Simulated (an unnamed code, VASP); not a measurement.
# Cross-check of Ca9Al38O66 (glassy 32CaO-68Al2O3 (mol %)) between VASP and the unnamed code, part 2 of 2

Aim: how closely do two programs agree when they are given the same cell, functional and k mesh? Of the first pair: The structure shown is the start of the unnamed-code relaxation below; VASP solves that cell, so the two are compared at the walk's first step.

VASP 6.6.1 and the unnamed code.

So far. Step 3 (VASP: single point, revPBE, start cell, pair 1): The run ends at a pressure of 11.23 GPa, with forces up to 3.9 eV/Å.

### Step 6. VASP: single point, revPBE, relaxed cell, pair 2

Level of this step: revPBE; plane waves and PAW (Ca_sv, Al, O) (VASP).

The same cell, functional, mesh and smearing now go to VASP, with its own data sets.

Input file INCAR:

```
SYSTEM = Ca9Al38O66
PREC = Accurate
ENCUT = 600
EDIFF = 1E-06
NELM = 120
ISMEAR = 0
SIGMA = 0.025
LREAL = Auto
ALGO = Normal
GGA = RE
NBANDS = 384
LORBIT = 11
LWAVE = .FALSE.
LCHARG = .FALSE.
ISIF = 2
LASPH = .TRUE.
GGA_COMPAT = .FALSE.
EFERMI = MIDGAP
NCORE = 4
```

Input file POSCAR:

```
Ca9Al38O66
1.0
   10.8747710000      0.1345610000      0.1939650000
    0.1345610000     11.1547760000     -0.0684660000
    0.1939650000     -0.0684660000     11.4021600000
Ca Al O
9 38 66
Direct
    0.9180000000      0.6186800000      0.0672300000
    0.7032500000      0.9423700000      0.2523300000
    0.8050100000      0.8672300000      0.9232200000
    0.0623500000      0.8949900000      0.1748500000
    0.7576100000      0.2325800000      0.7966700000
    0.6101800000      0.4307900000      0.0680600000
    0.8323100000      0.7170100000      0.4933000000
    0.5489700000      0.3157300000      0.6174700000
    0.5786800000      0.5370600000      0.3982500000
    0.8883200000      0.1341600000      0.0520600000
    0.4270000000      0.0758200000      0.5274100000
    0.7129900000      0.0524700000      0.5269500000
    0.9578900000      0.1439700000      0.5757300000
    0.0756500000      0.3156300000      0.1776400000
    0.3767100000      0.6755700000      0.2329900000
    0.1525800000      0.7656400000      0.8914600000
    0.3955400000      0.2896400000      0.3805200000
    0.4461200000      0.6232800000      0.9234300000
    0.0477100000      0.8872500000      0.6667200000
    0.4114100000      0.6238800000      0.6245200000
    0.9016900000      0.1514700000      0.3214900000
    0.5577900000      0.8165600000      0.4700800000
    0.9625900000      0.3645200000      0.9382800000
    0.1178400000      0.0159800000      0.4426500000
    0.1053100000      0.5350400000      0.6053200000
    0.0992000000      0.5859300000      0.2791600000
    0.5298000000      0.8940500000      0.8990300000
    0.3753100000      0.1986800000      0.1534300000
    0.3467000000      0.9826000000      0.2802600000
    0.3408200000      0.0774200000      0.7871000000
[... 77 atom lines left out ...]
    0.6228800000      0.7512800000      0.3268300000
    0.4462400000      0.9536900000      0.4128200000
    0.2486100000      0.5708900000      0.1936000000
    0.9388600000      0.5591100000      0.6018100000
    0.2908200000      0.3957100000      0.8025200000
    0.7586700000      0.7790400000      0.1082200000
```

Input file KPOINTS:

```
Automatic mesh
0
Gamma
1 1 1
0 0 0
```

PAW data sets: Ca_sv, Al and O (PBE family, release 64).

Command:

```sh
mpirun -np 16 vasp_gam
```

Log:

```text
[banner, memory and clock lines left out]
running   16 mpi-ranks, on    1 nodes
[...]
[... a notice as in an earlier step ...]

 LDA part: xc-table for (Slater+PW92), standard interpolation
 POSCAR, INCAR and KPOINTS ok, starting setup
[...]
entering main loop
       N       E                     dE             d eps       ncg     rms          rms(c)
DAV:   1     0.676155578650E+04    0.67616E+04   -0.37227E+05   768   0.175E+03
DAV:   2    -0.172462525548E+03   -0.69340E+04   -0.66614E+04   944   0.433E+02
DAV:   3    -0.868466975293E+03   -0.69600E+03   -0.69034E+03   904   0.148E+02
DAV:   4    -0.895374148538E+03   -0.26907E+02   -0.26784E+02   968   0.269E+01
[...]
DAV:  17    -0.780608546951E+03   -0.23264E-05   -0.22377E-04   992   0.324E-02    0.145E-02
DAV:  18    -0.780608549005E+03   -0.20548E-05   -0.41885E-05   912   0.115E-02    0.877E-03
DAV:  19    -0.780608549272E+03   -0.26638E-06   -0.67076E-06   848   0.567E-03
   1 F= -.78060855E+03 E0= -.78060855E+03  d E =0.000000E+00
```

Parts of OUTCAR (step 6):

```text
  Total       -3.7640219     -3.8032967     -3.7475378     -0.0112681     -0.0741586      0.0281298
  in kB       -4.3622283     -4.4077451     -4.3431245     -0.0130589     -0.0859444      0.0326004
  external PRESSURE =      -4.3710326 kB  Pullay stress =       0.0000000 kB

 POSITION                                       TOTAL-FORCE (eV/Angst)
 -----------------------------------------------------------------------------------
     10.07933      7.02016      0.90227        -0.003555     -0.010432     -0.029433
      7.82343     10.58928      2.94899         0.002742     -0.000725     -0.003962
      9.05007      9.71887     10.62347         0.019778      0.010732     -0.018060
      0.83239      9.97983      1.94449        -0.023905      0.024740     -0.009128
      8.42466      2.64178      9.21478        -0.007149     -0.020118      0.011034
      6.70674      4.88281      0.86489         0.018203     -0.062155      0.019310
      9.24335      8.07631      5.73703         0.033415      0.008800     -0.038471
[...]
10.44068      3.46479      6.09634         0.003088      0.008867      0.009191
      2.90648      4.22919      4.45706         0.000426      0.006382      0.015807
      4.72173      2.39792      8.80246        -0.021095      0.002815      0.021290
      4.95776      5.44694      6.26420        -0.044214      0.014343      0.005677
     10.97740      8.26923     10.37120         0.047034     -0.012118     -0.033825
      4.57609      5.16759     11.36065        -0.020327      0.000947     -0.002633
[...]
-----------------------------------------------------------------------------------
    total drift:                               -0.016140     -0.012787      0.000071

  FREE ENERGIE OF THE ION-ELECTRON SYSTEM (eV)
  ---------------------------------------------------
  free  energy   TOTEN  =      -780.6085492718 eV

  energy  without entropy=     -780.6085492718  energy(sigma->0) =     -780.60854927

[... 3 further parts left out ...]
[key lines of the parts left out:]
E-fermi :   5.1262
```

The run ends at a pressure of -0.44 GPa, with forces up to 0.068 eV/Å.

### Step 7. Side by side

What differs besides the data sets and the points named for the pairs above, as far as they apply: the cutoff is 420 eV in the unnamed code and 600 eV in VASP (PREC = Accurate, projectors in real space). Total energies have different zeros and are not compared.

Both answers:

| quantity | unnamed code | VASP | difference |
| --- | --- | --- | --- |
| pressure (GPa) | 0.01 | -0.44 | +0.45 |
| gap on the k mesh (eV) | 3.256 | 3.244 | +0.011 |

The largest component of a force difference here is 50 meV/Å. A gap on the mesh is an upper bound, since the band edges may lie between its points.

### Step 8. Summary of results

| Quantity | Value |
| --- | --- |
| r.m.s. force difference (single point, revPBE, start cell, pair 1) | 1.7 % of the r.m.s. force |
| r.m.s. force difference (single point, revPBE, relaxed cell, pair 2) | 16 meV/Å |

The r.m.s. force difference is 16 meV/Å (single point, revPBE, relaxed cell, pair 2), beyond the 12 meV/Å picked in this series as the mark of a large difference. What causes the difference of the single point, revPBE, relaxed cell, pair 2 pair stays open here. Such differences can come from data sets, numerical settings and the points named under the comparisons, not from the functional's error against experiment.

[Lines on the potential files, build, host, timing and source positions are cut from VASP's logs without a mark.]

[Logs are printed without paths, hosts, clocks, repeated set-up lines and the standing remarks that a program may print on its own settings, such as how far it seeks lower states.]

[Hosts, paths, dates, database ids (printed as entryN), source tags and the programs' standing remarks are cut or masked in the printed files.]

[VASP runs that did not converge can be left out without a line of their own.]
